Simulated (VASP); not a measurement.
# CsTeO3 (Pm-3m) in VASP: relaxation of cell and atoms with PBEsol

Aim: the relaxation of cell and atoms of CsTeO3 with PBEsol.

All numbers are computed with VASP 6.6.1; they aren't measurements. Logs are shortened: lines on timing, memory, paths and dates and some standing lists are left out, and cuts for length are marked.

## (1) The cell of the first run

The structure is cubic, space group Pm-3m (No. 221). Conventional cell: a = 4.420 Å, b = 4.420 Å, c = 4.420 Å, α = 90.00°, β = 90.00°, γ = 90.00°. Cs (site symmetry m-3m) has 12 O at 3.13 Å and 8 Te at 3.83 Å within 4.1 Å. Te (site symmetry m-3m) has 6 O at 2.21 Å within 2.9 Å. O (site symmetry 4/mmm) has 2 Te at 2.21 Å within 2.9 Å.

## (2) Relaxation of cell and atoms, PBEsol

File INCAR:

```
SYSTEM = CsTeO3
PREC = Accurate
ENCUT = 600
EDIFF = 1E-7
ISMEAR = 1
SIGMA = 0.05
LREAL = .False.
LASPH = .True.
NELM = 100
ALGO = Normal
ISIF = 3
LWAVE = .False.
LCHARG = .False.
GGA = PS
IBRION = 2
NSW = 60
EDIFFG = -0.02
```

File KPOINTS:

```
regular mesh
0
Gamma
  5 5 5
  0 0 0
```

File POSCAR:

```
CsTeO3
1.0
    4.4200000000      0.0000000000      0.0000000000
    0.0000000000      4.4200000000      0.0000000000
    0.0000000000      0.0000000000      4.4200000000
Cs Te O
1 1 3
Direct
    0.0000000000      0.0000000000      0.0000000000
    0.5000000000      0.5000000000      0.5000000000
    0.5000000000      0.5000000000      0.0000000000
    0.0000000000      0.5000000000      0.5000000000
    0.5000000000      0.0000000000      0.5000000000
```

Potentials or basis: VASP PAW PBE potentials, release 64 (Cs_sv, Te, O).

Started as:

```console
> cat potpaw_PBE.64/Cs_sv/POTCAR potpaw_PBE.64/Te/POTCAR potpaw_PBE.64/O/POTCAR > POTCAR
> mpirun -np 1 vasp_std > vasp.out
```

OUTCAR:

```text
SYSTEM = CsTeO3
   PREC = Accurate
   ENCUT = 600
   EDIFF = 1E-7
   ISMEAR = 1
   LREAL = .False.
   LASPH = .True.
   NELM = 100
   ISIF = 3
   GGA = PS
   IBRION = 2
   NSW = 60
   EDIFFG = -0.02

 ion  position               nearest neighbor table
   1  0.000  0.000  0.000-
   2  0.500  0.500  0.500-   3 2.21   4 2.21   5 2.21   3 2.21   5 2.21   4 2.21
   3  0.500  0.500  0.000-   2 2.21   2 2.21
   4  0.000  0.500  0.500-   2 2.21   2 2.21
   5  0.500  0.000  0.500-   2 2.21   2 2.21

  LATTYP: Found a simple cubic cell.
 ALAT       =     4.4200000000

  Lattice vectors:

 A1 = (   4.4200000000,   0.0000000000,   0.0000000000)
 A2 = (   0.0000000000,   4.4200000000,   0.0000000000)
 A3 = (   0.0000000000,   0.0000000000,   4.4200000000)

Analysis of symmetry for initial positions (statically):
=====================================================================
 Subroutine PRICEL returns:
 Original cell was already a primitive cell.

 Routine SETGRP: Setting up the symmetry group for a
 simple cubic supercell.

 Subroutine GETGRP returns: Found 48 space group operations
 (whereof 48 operations were pure point group operations)
 out of a pool of 48 trial point group operations.

The static configuration has the point symmetry O_h .

Analysis of symmetry for dynamics (positions and initial velocities):
=====================================================================
 Subroutine PRICEL returns:
 Original cell was already a primitive cell.

 Routine SETGRP: Setting up the symmetry group for a
 simple cubic supercell.

 Subroutine GETGRP returns: Found 48 space group operations
 (whereof 48 operations were pure point group operations)
 out of a pool of 48 trial point group operations.

The dynamic configuration has the point symmetry O_h .

 Subroutine INISYM returns: Found 48 space group operations
 (whereof 48 operations are pure point group operations),
 and found     1 'primitive' translations

----------------------------------------------------------------------------------------

                                     Primitive cell
[... 65 lines left out ...]
   number of dos      NEDOS =    301   number of ions     NIONS =      5
   total plane-waves  NPLWV =  46656
   dimension x,y,z NGX =    36 NGY =   36 NGZ =   36
   dimension x,y,z NGXF=    72 NGYF=   72 NGZF=   72
   ions per type =               1   1   3
   NGX,Y,Z   is equivalent  to a cutoff of  13.54, 13.54, 13.54 a.u.
   NGXF,Y,Z  is equivalent  to a cutoff of  27.08, 27.08, 27.08 a.u.
 SYSTEM =  CsTeO3
   PREC   = accura    normal or accurate (medium, high low for compatibility)
   ISTART =      0    job   : 0-new  1-cont  2-samecut
   ICHARG =      2    charge: 1-file 2-atom 10-const
   ISPIN  =      1    spin polarized calculation?
   LNONCOLLINEAR =      F non collinear calculations
   LSORBIT =      F    spin-orbit coupling
   LASPH  =      T    aspherical Exc in radial PAW
   ENCUT  =  600.0 eV  44.10 Ry    6.64 a.u.   8.83  8.83  8.83*2*pi/ulx,y,z
   NELM   =    100;   NELMIN=  2; NELMDL= -5     # of ELM steps
   EDIFF  = 0.1E-06   stopping-criterion for ELM
   LREAL  =      F    real-space projection
   EDIFFG = -.2E-01   stopping-criterion for IOM
   NSW    =     60    number of steps for IOM
   IBRION =      2    ionic relax: 0-MD 1-quasi-New 2-CG
   NFREE  =      1    steps in history (QN), initial steepest desc. (CG)
   ISIF   =      3    stress and relaxation
   ISYM   =      2    0-nonsym 1-usesym 2-fastsym
   POTIM  = 0.5000    time-step for ionic-motion
   TEBEG  =    0.0;   TEEND  =   0.0 temperature during run
   PSTRESS=    0.0 pullay stress
   NELECT =      33.0000    total number of electrons
   NUPDOWN=      -1.0000    fix difference up-down
   EMIN   =  10.00;   EMAX   =-10.00  energy-range for DOS
   EFERMI =   0.00;   METHOD = LEGACY
   ISMEAR =     1;   SIGMA  =   0.05  broadening in eV -4-tet -1-fermi 0-gaus
   EFERMI_NEDOS =   21; number of points for ismear=-14 and -15
   IALGO  =     38    algorithm
   IMIX   =      4    mixing-type and parameters
     AMIX     =   0.40;   BMIX     =  1.00
     AMIX_MAG =   1.60;   BMIX_MAG =  1.00
  volume/ion in A,a.u.               =      17.27       116.54
  Fermi-wavevector in a.u.,A,eV,Ry     =   1.188020  2.245033 19.203158  1.411392
  Thomas-Fermi vector in A             =   2.324159
   LORBIT       =      0    0 simple, 1 ext, 2 COOP (PROOUT), +10 PAW based schemes
   GGA     = PS    functional components
   LHFCALC =     F    Hartree Fock is set to
   AEXX    =    0.0000 exact exchange contribution
   IVDW    =     0    specifies the selected vdW correction
   LEPSILON=     F    determine dielectric tensor
   LRPA    =     F    only Hartree local field effects (RPA)
 conjugate gradient relaxation of ions
 non-spin polarized calculation
 Methfessel and Paxton  Order N= 1 SIGMA  =   0.05
  energy-cutoff  :      600.00
  volume of cell :       86.35
 maximum number of plane-waves:      2911
 NGX is ok and might be reduce to    36
   NGX = 17   NGY = 17   NGZ = 17

--------------------------------------- Ionic step        1  -------------------------------------------

 number of electron      32.9999976 magnetization

 Free energy of the ion-electron system (eV)
  ---------------------------------------------------
  ext. energy  EPLUGINS =         0.00000000
  ---------------------------------------------------
  free energy    TOTEN  =       -25.20188596 eV

  energy without entropy =      -25.19862180  energy(sigma->0) =      -25.20079791

------------------------ aborting loop because EDIFF is reached ----------------------------------------

  FORCE on cell =-STRESS in cart. coord.  units (eV):
  Direction    XX          YY          ZZ          XY          YZ          ZX
  --------------------------------------------------------------------------------------
  -------------------------------------------------------------------------------------
  Total       -6.5796434     -6.5796434     -6.5796434      0.0000000     -0.0000000     -0.0000000
  in kB     -122.0804525   -122.0804525   -122.0804525      0.0000000     -0.0000000     -0.0000000
  external PRESSURE =    -122.0804525 kB  Pullay stress =       0.0000000 kB
[... 65 lines left out ...]
--------------------------------------- Ionic step        3  -------------------------------------------

 number of electron      33.0000010 magnetization

 Free energy of the ion-electron system (eV)
  ---------------------------------------------------
  ext. energy  EPLUGINS =         0.00000000
  ---------------------------------------------------
  free energy    TOTEN  =       -25.76802323 eV

  energy without entropy =      -25.76718848  energy(sigma->0) =      -25.76774498

 E-fermi :   4.4174     XC(G=0): -11.0862

 val. band max:        4.3372567049   @ k =   0.4000   0.2000   0.0000
 cond. band min:       4.4361522848   @ k =   0.4000   0.2000   0.2000
 fundamental gap:      0.0988955798
 Fermi energy:         4.4174185641

 k-point     1 :       0.0000    0.0000    0.0000
  band No.  band energies     occupation
      1     -15.4832      2.00000
      2     -13.3121      2.00000
      3     -12.1207      2.00000
      4     -12.1207      2.00000
      5      -3.2101      2.00000
      6      -3.2101      2.00000
[... 251 lines left out ...]
  FREE ENERGIE OF THE ION-ELECTRON SYSTEM (eV)
  ---------------------------------------------------
  free  energy   TOTEN  =       -25.7680232320 eV

  energy  without entropy=      -25.7671884818  energy(sigma->0) =      -25.76774498

 reached required accuracy - stopping structural energy minimisation
```

OSZICAR:

```text
N       E                     dE             d eps       ncg     rms          rms(c)
DAV:   1     0.223366805876E+03    0.22337E+03   -0.17767E+04   400   0.168E+03
DAV:   2    -0.161434304972E+02   -0.23951E+03   -0.23419E+03   584   0.295E+02
DAV:   3    -0.303187643528E+02   -0.14175E+02   -0.13903E+02   456   0.824E+01
[... 48 lines left out ...]
DAV:   7    -0.257680224877E+02    0.52765E-04   -0.18117E-04   416   0.949E-02    0.267E-02
DAV:   8    -0.257680237023E+02   -0.12146E-05   -0.30711E-05   444   0.366E-02    0.332E-02
DAV:   9    -0.257680233907E+02    0.31155E-06   -0.15374E-06   452   0.972E-03    0.171E-02
DAV:  10    -0.257680232127E+02    0.17804E-06   -0.14131E-07   228   0.371E-03    0.734E-03
DAV:  11    -0.257680232320E+02   -0.19271E-07   -0.10577E-07   216   0.206E-03
   3 F= -.25768023E+02 E0= -.25767745E+02  d E =-.566137E+00
```

Wall time 31 s (1 thread of Intel Xeon 6975P-C (Granite Rapids), shared host); peak memory 0.23 GiB.

What came out:

```
Free energy                           : -25.7680 eV
Relaxed volume                        : 14.82 Å³/atom
Relaxed cell                          : a = 4.200 Å, b = 4.200 Å, c = 4.200 Å, α = 90.00°, β = 90.00°, γ = 90.00°
Space group after relaxing (to 0.1 Å) : Pm-3m (No. 221)
Energy gained by relaxing             : 113.2 meV/atom
Ionic steps                           : 3
Pressure after relaxing               : 0.1 GPa
Band gap on the k mesh                : zero (an odd number of electrons rules out a gap without spin polarisation)
```

The path:
| step | energy change (eV) | largest force (eV/Å) | pressure (GPa) | volume (Å³) |
| --- | --- | --- | --- | --- |
| 1 | 0.0000 | 0.0000 | -12.21 | 86.35 |
| 2 | -0.5048 | 0.0000 | 6.37 | 70.93 |
| 3 | -0.5661 | 0.0000 | 0.11 | 74.10 |

Final structure:
```
Cs Te O
1.0
     4.20017    0.00000    0.00000
     0.00000    4.20017    0.00000
     0.00000    0.00000    4.20017
Cs Te O
1 1 3
Direct
  0.00000 0.00000 0.00000
  0.50000 0.50000 0.50000
  0.50000 0.50000 0.00000
  0.00000 0.50000 0.50000
  0.50000 0.00000 0.50000
```

Levels at points of the mesh, in eV from the Fermi level:
```tsv
k point	band 13	band 14	band 15	band 16	band 17	band 18	band 19	band 20
(0.00, 0.00, 0.00)	-1.56	-1.56	-0.75	-0.75	-0.75	6.40	6.40	7.93
```

Caveat: the PAW data sets were made with another functional, which shifts forces and pressure a little; spin-orbit coupling is left out, which moves the levels of the heavy elements; an odd number of electrons without spin polarisation forces a metal; a magnetic or distorted state may lie lower.
